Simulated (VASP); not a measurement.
These are PBEsol GGA with spin-orbit coupling, VASP's PBE PAW potentials (set 64) (plane waves; VASP) values and carry that method's errors.

VASP ran on this input.

**INCAR**
```
SYSTEM = NaAsF6
PREC = Accurate
ENCUT = 400
EDIFF = 1E-6
NELM = 100
ALGO = Normal
LREAL = .FALSE.
LASPH = .TRUE.
ISMEAR = 0
SIGMA = 0.01
GGA = PS
LMAXMIX = 4
LWAVE = .FALSE.
LCHARG = .FALSE.
ISIF = 2
LSORBIT = .TRUE.
LNONCOLLINEAR = .TRUE.
MAGMOM = 0.0 0.0 0.0 0.0 0.0 0.0 0.0 0.0 0.0 0.0 0.0 0.0 0.0 0.0 0.0 0.0 0.0 0.0 0.0 0.0 0.0 0.0 0.0 0.0
GGA_COMPAT = .FALSE.
LORBIT = 11
```

### POSCAR
```
NaAsF6
1.0
  0.0000000000   3.9659230000   3.9659230000
  3.9659230000   0.0000000000   3.9659230000
  3.9659230000   3.9659230000   0.0000000000
Na As F
1 1 6
Cartesian
  3.9659230000   3.9659230000   3.9659230000
  0.0000000000   0.0000000000   0.0000000000
  3.9659230000   3.9659230000   6.1997687890
  3.9659230000   3.9659230000   1.7320772110
  6.1997687890   3.9659230000   3.9659230000
  1.7320772110   3.9659230000   3.9659230000
  3.9659230000   6.1997687890   3.9659230000
  3.9659230000   1.7320772110   3.9659230000
```

KPOINTS:
```
Automatic
0
G
4 4 4
```

POTCAR, in this order: Na_pv As F (PBE.64 set). Program: vasp_ncl.

At this cut-off the stress carries a Pulay error, which pulls relaxed volumes low.

Problem. What does the run give for the energy per atom (σ→0), pressure, largest force, band gap (on the k-mesh)?

Solution. 
```json
{
 "energy per atom (σ→0)": "-4.662 eV/atom",
 "band gap (on the k-mesh)": "5.63 eV",
 "pressure": "-4.80 GPa",
 "largest_force": "0.597 eV/Å"
}
```

**OSZICAR**
```
...
DAV:   8    -0.372893031639E+02    0.25051E-01   -0.58882E-02  1184   0.195E+00    0.725E-01
DAV:   9    -0.372911269502E+02   -0.18238E-02   -0.12152E-02  1296   0.769E-01    0.189E-01
DAV:  10    -0.372919204436E+02   -0.79349E-03   -0.23452E-03  1168   0.345E-01    0.104E-01
DAV:  11    -0.372920025722E+02   -0.82129E-04   -0.15063E-04  1208   0.760E-02    0.660E-02
DAV:  12    -0.372920681254E+02   -0.65553E-04   -0.29717E-05  1240   0.433E-02    0.247E-02
DAV:  13    -0.372920785327E+02   -0.10407E-04   -0.10851E-05  1160   0.260E-02    0.792E-03
DAV:  14    -0.372920787203E+02   -0.18761E-06   -0.86402E-07   936   0.574E-03
   1 F= -.37292079E+02 E0= -.37292079E+02  d E =-.158658-107  mag=    -0.0000    -0.0000    -0.0000
```

The structure is a computed database's NaAsF6 entry (Fm-3m) with its cell rescaled, so the force and pressure aren't those of the database's own geometry; how it stands against other phases isn't given here. The cell was not relaxed at this level. The run is one of a series of settings (GGA_COMPAT = .FALSE., LNONCOLLINEAR = .TRUE., LSORBIT = .TRUE., MAGMOM = 0.0 0.0 0.0 0.0 0.0 0.0 0.0 0.0 0.0 0.0 0.0 0.0 0.0 0.0 0.0 0.0 0.0 0.0 0.0 0.0 0.0 0.0 0.0 0.0, program vasp_ncl against the base run), some of them coarse on purpose.
